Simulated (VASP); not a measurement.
All values below come from PBEsol GGA, VASP's PBE PAW potentials (set 64) (plane waves; VASP 6.6.1).

Gaps are without spin-orbit coupling.

```
Property                                               Value
---------------------------------------------  -------------
volume per atom                                7.96 Å^3/atom
band gap (over mesh and band path)                   4.34 eV
smallest direct gap (over mesh and band path)        4.34 eV
```

Which relaxed crystal gives these values?
A) MgTe, P6_3/mmc (194)
B) Li2HfN2, P-3m1 (164)
C) Cs2O2, Immm (71)
D) Be3ZnO4, I-42m (121)

D, Be3ZnO4, I-42m (121)
